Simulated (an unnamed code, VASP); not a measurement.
# SnSe2 in two plane-wave programs

Wanted: the spread between two codes on one cell, functional and k mesh. The cell is taken from a series of runs on this material, whose earlier steps may have relaxed, scaled, displaced or heated it; both programs get it as it stands.

Method: plane waves, with VASP 6.6.1 beside it; PBE, in the unnamed code.

### 1. The starting structure

The cell holds 3 atoms: 1 Sn and 2 Se. Cell: a = 4.023 Å, b = 4.023 Å, c = 29.927 Å, α = 90.0°, β = 90.0°, γ = 120.0°. Vacuum lies along c.

### 2. The unnamed code: zone-centre phonons, PBE, pair 1

The unnamed code runs on its PAW soft_1 files.

Second derivatives magnify differences that forces hide, and they need a tight electronic threshold.

File input.yaml:

```yaml
crystal:
  lattice:
    - [4.023061097, 0.0, 0.0]
    - [-2.0115305485, 3.484073111, 0.0]
    - [0.0, 0.0, 29.9272]
  atoms:
    - { symbol: Sn, position: [0.0, 0.0, 0.3341441899] }
    - { symbol: Se, position: [0.3333333333, 0.6666666667, 0.3857416688] }
    - { symbol: Se, position: [0.6666666667, 0.3333333333, 0.282546711] }
  periodic: [true, true, false]
kpoints:
  mp_grid: { grid: [9, 9, 1] }
hamiltonian:
  xc: pbe
  pseudopotentials: { kind: paw, paw: { folder: soft_1 } }
scf:
  occupations: { method: fixed }
output:
  eigenvalues: true
phonons:
  method: dfpt
```

On the command line:

```console
$ dft run input.yaml --threads 4 --pin off --max-ram 16384MiB --backend cpu --events-out ev --progress --plain --runs-dir out
```

Numbers of over 12 decimals in the logs are rounded to 6 here.

What it wrote:

```text
Warning: crystal.symmetry: narrowed to the stabiliser of the run's FFT grids — unitary ops 12 → 6. A phonons.method: dfpt run fills in the rows of the dynamical matrix that it does not solve by its symmetry operations, which is exact only for operations that map its FFT grids onto themselves: filled in by any other, the frequencies could depend on the order in which like atoms are typed, or, by more than the grids' own error, on where the crystal sits among the grids' points. Excluded: 6 operations. The run can therefore solve more perturbations, solve them on more k-points, or both, and cost more. [rest of the remark cut]
Engine: dft, aarch64-unknown-linux-gnu
Pseudopotentials: kind: paw
Pseudopotential: Sn, paw, valence charge 14, recommended cutoff 420 eV (normal), soft_1/Sn.paw
Pseudopotential: Se, paw, valence charge 16, recommended cutoff 420 eV (normal), soft_1/Se.paw
Functional definition: PBE
  parameter kappa = 0.804
  parameter beta = 0.066725
  exchange = pbe_x(kappa = kappa, mu = beta*pi^2/3)
  correlation = pbe_c(beta = beta)
Crystal: 3 atoms, lattice volume = 419.479 Å³
Basis set: ecut = 420 eV, 8225 PW (Γ), exchange–correlation on 54×54×432 points (8 copies of the dense FFT grid, shifted against one another)
Bands: 28, of which v1, the nominal top of the filled ones, is band 23 counted from 1 (22 counted from 0)
Symmetry: 12 space group operations
k-points: 25 of 81 (irreducible under 2 space group operations, time reversal used)
Non-local potential: Sn, projectors of the file, l = 0: 2, l = 1: 2, l = 2: 2, l = 3: 1
Non-local potential: Se, projectors of the file, l = 0: 2, l = 1: 2, l = 2: 3, l = 3: 1
PAW form: soft (Blöchl's): semilocal exchange-correlation on the pseudo side does not see the compensation charge
PAW one-centre angular grid: Sn, 590 points (default); XC on 64 Gauss nodes
PAW one-centre angular grid: Se, 590 points (default); XC on 64 Gauss nodes
Initial density: superposition of atomic densities (neutral atoms: chi_scale 0, normalization atom)
Initial wavefunctions: pseudopotential atomic-orbital guess
Functional: x = pbe(κ = 0.804, μ = 0.219515), c = pbe(β = 0.066725)
iter 1 solved again at ethr=2.53e-3 eV; its pass at ethr=3.10e-3 eV (dr2=1.16e0 eV) is discarded
SCF iter   1: F=—  HF=-16963.711154 eV  |F-HF|=—  |Δ(HF+E_count)|=         —  Δρ=1.30e-2  dr2=1.17e0  ethr=2.53e-3  ⟨swp⟩=1.4  Hψ=3743  notcnv=0  defer=68
preconditioner: auto → Resta (q_TF=auto, 1.888 Å⁻¹)  ε∞=1.6  [insulator: Δε(μ)=1.272 eV  Ē_g=9.718 eV  n_scr=46 (ndim 8)  ℏωp=7.3 eV  f_vac=0.771  ε∞_Penn≈1.6  vacuum switching on, ρ_ref=6.8e-3 e/Å³]
SCF iter   2: F=—  HF=-16963.414765 eV  |F-HF|=—  |Δ(HF+E_count)|=   2.96e-1  Δρ=5.65e-3  dr2=1.41e-1  ethr=2.53e-3  ⟨swp⟩=4.5  Hψ=1242  notcnv=0  defer=72
SCF iter   3: F=—  HF=-16963.396949 eV  |F-HF|=—  |Δ(HF+E_count)|=   1.78e-2  Δρ=2.84e-3  dr2=2.80e-2  ethr=3.06e-4  ⟨swp⟩=4.1  Hψ=1670  notcnv=0  defer=74
SCF iter   4: F=—  HF=-16963.396786 eV  |F-HF|=—  |Δ(HF+E_count)|=   1.64e-4  Δρ=6.44e-4  dr2=1.52e-3  ethr=6.08e-5  ⟨swp⟩=3.0  Hψ=915  notcnv=0  defer=74
SCF iter   5: F=—  HF=-16963.397061 eV  |F-HF|=—  |Δ(HF+E_count)|=   2.75e-4  Δρ=1.17e-4  dr2=6.78e-5  ethr=3.31e-6  ⟨swp⟩=3.0  Hψ=1091  notcnv=0  defer=74
SCF iter   6: F=—  HF=-16963.397087 eV  |F-HF|=—  |Δ(HF+E_count)|=   2.55e-5  Δρ=3.70e-5  dr2=4.77e-6  ethr=1.47e-7  ⟨swp⟩=3.4  Hψ=1351  notcnv=0  defer=74
SCF iter   7: F=—  HF=-16963.397093 eV  |F-HF|=—  |Δ(HF+E_count)|=   6.13e-6  Δρ=8.94e-6  dr2=2.11e-7  ethr=1.04e-8  ⟨swp⟩=3.2  Hψ=1352  notcnv=0  defer=74
SCF iter   8: F=—  HF=-16963.397133 eV  |F-HF|=—  |Δ(HF+E_count)|=   4.00e-5  Δρ=1.35e-6  dr2=5.15e-9  ethr=4.59e-10  ⟨swp⟩=3.4  Hψ=1563  notcnv=0  defer=73
SCF iter   9: F=—  HF=-16963.397133 eV  |F-HF|=—  |Δ(HF+E_count)|=   1.77e-8  Δρ=1.70e-7  dr2=1.33e-10  ethr=1.12e-11  ⟨swp⟩=3.9  Hψ=1561  notcnv=0  defer=73
SCF iter  10: F=-16963.397133 eV  HF=-16963.397133 eV  |F-HF|=4.00e-11  |Δ(HF+E_count)|=   1.20e-9  Δρ=2.57e-8  dr2=7.58e-12  ethr=1.00e-12  ⟨swp⟩=27.3  Hψ=6495  notcnv=0
SCF 1 converged in 10 iterations: F = -16963.397133 eV  dr2 = 7.58e-12
  greatest PAW one-centre occupation: 1.000 electrons in one spin orbital (limit 2), on the Se atom at site 2 (counted from 0), in its partial waves of l = 2
DFPT response loops at Γ: preconditioner auto → none (the input reference at scf.mixing.eps_inf says where Resta's filter doesn't serve); β = 0.50; Broyden in place of MSR1
SCF converged after 10 iterations
Free energy (F): -16963.397133 eV
Harris-Foulkes:  -16963.397133 eV  (|F-HF|=4.00e-11)
Internal energy: -16963.397133 eV  (E = F + TS)
E sigma→0 (E₀):  -16963.397133 eV
Fermi energy:    -6.363921 eV
--- Per-component energies (eV) ---
  E_band       = -1502.777475
  E_kinetic    = 386.273410
  E_local      = -87185.802953  (includes V_loc(G=0)·N_el)
  E_nonlocal   = -563.663941
  E_hartree    = 43410.818513
  E_xc         = -293.626077
  E_vxc        = -257.826542  (∫ρ·V_xc dr)
  E_paw        = -8631.816800  (= ΣΔE_a)
  E_vpaw       = -703.394367  (= ΣTr[D̂ρ^β])
  E_aug_tail   = -0.000421  (compensation charges beyond the density's cutoff)
  E_ewald      = 35914.421136
  E_smearing   = -0.000000  (= −TS)
  E_closure    = 0.000000  (closes the sum)
  Σ components = -16963.397133   (vs F -16963.397133, Δ=0.00e0)
--- Band table (eV; the first three rows and the last of 25) ---
  k-point 0: bands = [... 19 lower, -6.8601, -6.8180, -6.4925, -6.4925, -5.1327, -3.5389, -1.9374, -1.9374, ... 1 higher]
  k-point 1: bands = [... 19 lower, -7.2050, -6.9420, -6.7814, -6.3708, -4.6072, -2.9555, -2.0098, -1.6840, ... 1 higher]
  k-point 2: bands = [... 19 lower, -7.7273, -7.6643, -6.6964, -6.3639, -4.5073, -2.5164, -1.1375 (-1.1374°), -1.1106, ... 1 higher]
  k-point 24: bands = [... 19 lower, -9.0262, -8.0592, -7.1010, -6.4267, -4.3956, -1.4742, -0.7027, -0.5819, ... 1 higher]
  ° read free of the cell's end (the report's vacuum.weakly_bound_levels)
--- Phonons (Γ-DFPT): 6 representative perturbations + reference, on 25 of 81 k-points (Σ response iterations 23) ---
  ASR residual: 5.488e-5 → 0.000e0 eV/Å²; symmetrization residual: 2.792e-5 eV/Å²
  The last average, over the group as it would stand without the narrowing to the FFT grids, took up to 1.244e-6 eV/Å² of the zone centre's force constants
  ASR residual per site (eV/Å²): 5.49e-5 3.51e-5 3.15e-5
  Γ frequencies (cm⁻¹): 0.00 0.00 0.00 102.27 102.27 123.72 123.72 161.94 229.12
  non-analytic LO–TO correction: not included (Born effective charges unavailable; polar crystals: no LO–TO splitting at Γ)
```

Elapsed: 54 s, on 4 threads of Arm Neoverse V2, shared host; peak memory 1.4 GiB.

(Part 1 of 3 ends here.)

[Lines on the potential files, build, host, timing and source positions are cut from VASP's logs without a mark.]

[Logs are printed without paths, hosts, clocks, repeated set-up lines and the standing remarks that a program may print on its own settings, such as how far it seeks lower states.]

[Hosts, paths, dates, database ids (printed as entryN), source tags and the programs' standing remarks are cut or masked in the printed files.]

[VASP runs that did not converge can be left out without a line of their own.]
